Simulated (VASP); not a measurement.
A run of VASP 6.6.1 is set up as follows.

File INCAR:

```
SYSTEM = Si37PO30
ALGO = Fast
EDIFF = 1E-6
ENCUT = 400
GGA = PE
ISIF = 2
ISMEAR = 0
LASPH = .TRUE.
LCHARG = .FALSE.
LREAL = .FALSE.
LWAVE = .FALSE.
NELECT = 332
NELM = 80
PREC = Accurate
SIGMA = 0.02
```

The input KPOINTS:

```
k-points
0
G
  2 2 1
  0 0 0
```

Contents of POSCAR:

```
Si37PO30
1.0
    7.6799969400      0.0000352300      0.0068515500
    0.0000352300      7.6795939000     -0.0789777700
    0.0173134200     -3.8655216700     19.4891854700
P Si O
1 37 30
Direct
    0.2465874400      0.0236059800      0.9273508900
    0.3279103400      0.2377303700      0.0250998800
    0.1709329600      0.7659116300      0.0197232600
    0.7291293000      0.2427706800      0.0057920900
    0.7856863000      0.7178535700      0.0081065800
    0.2509378100      0.5132896600      0.9386390900
    0.7487396100      0.4489364500      0.9321915400
    0.7650480600      0.9534853100      0.9405056400
    0.4984759300      0.4477038600      0.8653605300
    0.5071008600      0.9281282700      0.8694787800
    0.0017974500      0.4352757100      0.8652516800
    0.9954331200      0.9628122600      0.8583371900
    0.5029286600      0.6523039100      0.7915390500
    0.4924134600      0.1528522900      0.8010983400
    0.0050920500      0.6621046600      0.7992778300
    0.9892001300      0.1624827800      0.7852228900
    0.7604855800      0.6277524900      0.7251655300
    0.7288522800      0.1167650800      0.7226381300
    0.2454119600      0.6086149200      0.7247152700
    0.2545963700      0.1212912900      0.7240824600
    0.7465224200      0.8297287800      0.6480352900
    0.7462061500      0.3389420000      0.6591803800
    0.2479007600      0.8311261300      0.6604795200
    0.2520428100      0.3252213800      0.6474985800
    0.0125601000      0.8399046100      0.5864904600
    0.9850316200      0.2504935000      0.5864928300
    0.4824693800      0.7509492700      0.5856434300
    0.5138718300      0.3425979000      0.5840237600
    0.0188501800      0.2915567000      0.1225097000
    0.4868627000      0.7996969600      0.1216325200
    0.2476097000      0.5956491500      0.2108289500
    0.7481342100      0.0934448800      0.2077964900
    0.4991337900      0.3903045700      0.2971805800
    0.9979728400      0.8937148400      0.2975111900
    0.7485980600      0.6881079700      0.3853394100
    0.2482435300      0.1892618800      0.3854156600
    0.9993615200      0.4858237500      0.4733142700
    0.4979832900      0.9866406900      0.4729106700
    0.2759761700      0.4331614000      0.0109652900
    0.1282349700      0.9232121200      0.9795560200
    0.0843556000      0.4819673500      0.1692678500
    0.9085816600      0.1639267400      0.1646199200
    0.5880144000      0.9754037200      0.1654290200
    0.4103321900      0.6630906200      0.1680304300
    0.3426235500      0.4646694600      0.2548980900
    0.1541342100      0.7752197800      0.2543496700
    0.8448575400      0.9651497500      0.2526513100
    0.6510236800      0.2706393900      0.2515511100
    0.5965621600      0.5670839100      0.3411227100
    0.4046592900      0.2589216400      0.3416247800
    0.0925126200      0.0722371700      0.3417713100
    0.9021812800      0.7627191300      0.3417125900
    0.8412058900      0.5500745800      0.4283865600
    0.6543419100      0.8714785900      0.4279141600
    0.3385347800      0.0497878000      0.4283642400
    0.1577529800      0.3748262100      0.4280076600
    0.2035168300      0.2035857500      0.0891076300
    0.8830767900      0.3204993900      0.0622113200
    0.6317370500      0.7082239900      0.0653264900
    0.3147122200      0.8438503600      0.0793489100
    0.5365273900      0.2407143200      0.0457807200
    0.9760977400      0.7283683500      0.0498773600
    0.0631764200      0.6732325100      0.5221250300
    0.9357747800      0.3495961000      0.5221137900
    0.9998354000      0.0302031300      0.5580078900
    0.5657627600      0.1748044100      0.5201849300
    0.4320439400      0.8547804400      0.5229086700
    0.4955657800      0.5314481400      0.5549410500
```

Potentials or basis: VASP PAW PBE potentials, release 64 (P, Si, O).

Launch:

```bash
$ cat potpaw_PBE.64/P/POTCAR potpaw_PBE.64/Si/POTCAR potpaw_PBE.64/O/POTCAR > POTCAR
$ mpirun -np 1 vasp_std > vasp.out
```

Question: Predict the band gap on the k mesh.

Answer: 0.66 eV, indirect (least direct gap 0.72 eV).

Question: Predict the largest force.

Answer: 1.887 eV/Å.

Forces in eV/Å, atoms in the order of the input:
```
P   -0.108 -0.273  0.609
Si  -0.008  0.232  1.200
Si   0.398 -0.827  0.930
Si   0.336  0.230  0.185
Si  -0.253 -0.246  0.314
Si  -0.005  0.137 -0.187
Si  -0.003  0.013  0.011
Si  -0.014 -0.016  0.309
Si   0.040  0.020  0.093
Si  -0.056  0.121 -0.026
Si  -0.075  0.023  0.067
Si  -0.247 -0.176 -0.083
Si  -0.215 -0.175  0.001
Si  -0.248  0.184  0.082
Si   0.214 -0.161  0.082
Si   0.251  0.154  0.098
Si  -0.040  0.268  0.003
Si   0.029 -0.259  0.000
Si  -0.004  0.048 -0.075
Si   0.003 -0.058 -0.091
Si  -0.004 -0.001  0.041
Si   0.016 -0.008  0.137
Si   0.000 -0.003  0.034
Si   0.007  0.012  0.082
Si   0.132 -0.082 -0.424
Si   0.047  0.022 -0.511
Si  -0.118  0.091 -0.419
Si  -0.053 -0.047 -0.520
Si  -0.378  0.102  0.919
Si   0.154 -0.019  0.843
Si   0.037  0.052  0.546
Si  -0.020 -0.015  0.520
Si   0.018  0.003  0.127
Si  -0.012  0.007  0.123
Si   0.000 -0.003 -0.287
Si  -0.003 -0.008 -0.294
Si   0.004  0.041 -0.706
Si  -0.011 -0.053 -0.706
O    0.052 -0.668 -0.375
O    0.280  1.470 -1.150
O   -0.069 -0.227 -0.382
O    0.198  0.161 -0.362
O   -0.141 -0.132 -0.328
O    0.082  0.135 -0.342
O   -0.069  0.070 -0.168
O    0.060 -0.089 -0.164
O   -0.053  0.078 -0.158
O    0.059 -0.076 -0.160
O    0.024  0.005  0.040
O   -0.028 -0.006  0.040
O    0.029  0.010  0.042
O   -0.025 -0.008  0.040
O    0.115 -0.084  0.246
O   -0.119  0.086  0.246
O    0.125 -0.071  0.251
O   -0.122  0.075  0.252
O    0.495 -0.149 -0.924
O   -0.208 -0.054 -0.441
O    0.220  0.019 -0.442
O   -0.355  0.083 -0.544
O   -0.571 -0.229 -0.456
O    0.200  0.249 -0.298
O   -0.024  0.238  0.464
O   -0.024 -0.277  0.535
O   -0.029  0.062  0.250
O    0.025  0.291  0.534
O    0.020 -0.231  0.466
O    0.041 -0.063  0.261
```

Caveat: the cell is charged against a uniform background, so pressure and absolute levels hang on convention. Expect the measured gap to be larger: semilocal functionals such as PBE lack the derivative discontinuity.

The PBE single point behind this (68 atoms in its input) took 21 min of wall time on one MPI rank of AMD EPYC 9R45 (Zen 5). The host was shared with other jobs.
